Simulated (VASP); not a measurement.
Calculation: PBE GGA, VASP's PBE PAW potentials (set 64) (plane waves; VASP 6.6.1).

A VASP calculation is set up with these files.

### KPOINTS
```
Automatic
0
gamma
  1 1 1
0 0 0
```

**INCAR**
```
ALGO=Fast
EDIFF=1E-5
EDIFFG=-0.03
ENCUT=400
GGA=PE
IBRION=2
ISIF=2
ISMEAR=0
ISYM=0
LASPH=.TRUE.
LCHARG=.FALSE.
LMAXMIX=4
LREAL=Auto
LWAVE=.TRUE.
NELECT=384.0
NELM=100
NELMIN=4
NSW=60
PREC=Normal
SIGMA=0.05
SYSTEM=Ti24FO47
```

File POSCAR:
```
Ti24FO47
1
    9.3140107706     0.0000000000     0.0000000000
    0.0000000000     9.3140107706     0.0000000000
    0.0000000000     0.0000000000     8.9087617587
Ti O F
24 47 1
Direct
  0.2500000000   0.2500000000   0.0000000000
  0.0000000000   0.0000000000   0.1666670000
  0.2500000000   0.2500000000   0.3333330000
  0.0000000000   0.0000000000   0.5000000000
  0.2500000000   0.2500000000   0.6666670000
  0.0000000000   0.0000000000   0.8333330000
  0.2500000000   0.7500000000   0.0000000000
  0.0000000000   0.5000000000   0.1666670000
  0.2477870000   0.7480930000   0.3307950000
  0.0000000000   0.5000000000   0.5000000000
  0.2500000000   0.7500000000   0.6666670000
  0.0000000000   0.5000000000   0.8333330000
  0.7500000000   0.2500000000   0.0000000000
  0.5000000000   0.0000000000   0.1666670000
  0.7500000000   0.2500000000   0.3333330000
  0.5000000000   0.0000000000   0.5000000000
  0.7500000000   0.2500000000   0.6666670000
  0.5000000000   0.0000000000   0.8333330000
  0.7500000000   0.7500000000   0.0000000000
  0.4952220000   0.5022580000   0.1680230000
  0.7500000000   0.7500000000   0.3333330000
  0.4990610000   0.5019520000   0.5036670000
  0.7500000000   0.7500000000   0.6666670000
  0.5000000000   0.5000000000   0.8333330000
  0.3501890000   0.3442890000   0.1617860000
  0.1521600000   0.1521600000   0.1666670000
  0.4021600000   0.0978400000   0.0000000000
  0.0978400000   0.4021600000   0.0000000000
  0.3495850000   0.3458690000   0.4951500000
  0.1521600000   0.1521600000   0.5000000000
  0.4021600000   0.0978400000   0.3333330000
  0.0978400000   0.4021600000   0.3333330000
  0.3478400000   0.3478400000   0.8333330000
  0.1521600000   0.1521600000   0.8333330000
  0.4021600000   0.0978400000   0.6666670000
  0.0978400000   0.4021600000   0.6666670000
  0.3443480000   0.8469490000   0.1711010000
  0.1495650000   0.6537600000   0.1711090000
  0.4029430000   0.5935200000   0.0013280000
  0.0978400000   0.9021600000   0.0000000000
  0.3513640000   0.8514730000   0.4988540000
  0.1506860000   0.6485760000   0.4958430000
  0.0978400000   0.9021600000   0.3333330000
  0.3478400000   0.8478400000   0.8333330000
  0.1521600000   0.6521600000   0.8333330000
  0.4027000000   0.6006530000   0.6672390000
  0.0978400000   0.9021600000   0.6666670000
  0.8478400000   0.3478400000   0.1666670000
  0.6521600000   0.1521600000   0.1666670000
  0.9021600000   0.0978400000   0.0000000000
  0.5978400000   0.4021600000   0.0000000000
  0.8478400000   0.3478400000   0.5000000000
  0.6521600000   0.1521600000   0.5000000000
  0.9021600000   0.0978400000   0.3333330000
  0.5954660000   0.4033020000   0.3325940000
  0.8478400000   0.3478400000   0.8333330000
  0.6521600000   0.1521600000   0.8333330000
  0.9021600000   0.0978400000   0.6666670000
  0.5978400000   0.4021600000   0.6666670000
  0.8478400000   0.8478400000   0.1666670000
  0.6505480000   0.6500090000   0.1677200000
  0.9021600000   0.5978400000   0.0000000000
  0.5978400000   0.9021600000   0.0000000000
  0.8478400000   0.8478400000   0.5000000000
  0.6493290000   0.6513300000   0.5048050000
  0.9021600000   0.5978400000   0.3333330000
  0.5978400000   0.9021600000   0.3333330000
  0.8478400000   0.8478400000   0.8333330000
  0.6521600000   0.6521600000   0.8333330000
  0.9021600000   0.5978400000   0.6666670000
  0.5978400000   0.9021600000   0.6666670000
  0.3988790000   0.5977830000   0.3360250000
```

POTCAR, in this order: Ti O F (PBE.64 set). Program: vasp_gam.

Q: What will the output report for the largest plane-wave count, FFT grid (NGX, NGY, NGZ)?

A: 
```json
{
 "largest_plane_wave_count": "6997",
 "FFT grid (NGX, NGY, NGZ)": "48 × 48 × 48"
}
```

The cell is a supercell of rutile TiO₂ with one O replaced by F, charge +1. The run is not spin-polarised, so no state with unpaired spins was tried.
